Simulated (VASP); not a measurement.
VASP input:

File POSCAR:
```
ZrSe2
1
    1.8850000000    -3.2649160000     0.0000000000
    1.8850000000     3.2649160000     0.0000000000
    0.0000000000     0.0000000000     6.1400000000
Zr Se
1 2
Direct
  0.0241730739   0.0394874036   0.0000000000
  0.3333330000   0.6666670000   0.2550000000
  0.6666670000   0.3333330000   0.7450000000
```

**KPOINTS**
```
K-points
0
G
6 6 4
```

### INCAR
```
# general
SYSTEM  = ZrSe2
PREC    = Accurate
ENCUT   = 400
LREAL   = .FALSE.
LASPH   = .TRUE.

# electronic loop
EDIFF   = 1E-6
NELM    = 100
ALGO    = Normal
LMAXMIX = 4

# smearing
ISMEAR  = 0
SIGMA   = 0.05

# functional
GGA     = PE

# ions
IBRION  = 2
NSW     = 40
ISIF    = 2
EDIFFG  = -0.01

# output
LWAVE   = .FALSE.
LCHARG  = .FALSE.
```

POTCAR, in this order: Zr_sv Se (PBE.64 set). Program: vasp_std.

Question: Write an equivalent input for Quantum ESPRESSO's pw.x.

Answer: One equivalent input (not run):
```
&CONTROL
  calculation = 'relax'
  pseudo_dir = './pseudo'
  outdir = './out'
  tprnfor = .true.
  tstress = .true.
  nstep = 40
  forc_conv_thr = 0.00039
/
&SYSTEM
  ibrav = 0
  nat = 3
  ntyp = 2
  ecutwfc = 86
  occupations = 'smearing'
  smearing = 'gaussian'
  degauss = 0.003675
  input_dft = 'pbe'
/
&ELECTRONS
  conv_thr = 7.3e-08
  electron_maxstep = 100
/
&IONS
/
ATOMIC_SPECIES
  Zr 91.224 Zr.upf
  Se 78.971 Se.upf
CELL_PARAMETERS angstrom
     1.8850000   -3.2649160    0.0000000
     1.8850000    3.2649160    0.0000000
     0.0000000    0.0000000    6.1400000
ATOMIC_POSITIONS crystal
  Zr   0.0241731  0.0394874  0.0000000
  Se   0.3333330  0.6666670  0.2550000
  Se   0.6666670  0.3333330  0.7450000
K_POINTS automatic
  6 6 4 0 0 0
```
Limits of the translation: the potentials are each code's own (VASP's PAW set, PseudoDojo norm-conserving files in pw.x), so ENCUT and ecutwfc are chosen apart and not converted; conv_thr bounds pw.x's estimated SCF error, while EDIFF bounds the energy change between steps; forc_conv_thr acts on force components and is met together with etot_conv_thr.

The compound is ZrSe2 in the 1T layered structure. In the starting cell atoms are displaced from their ideal sites. This run relaxes the ions in a fixed cell.
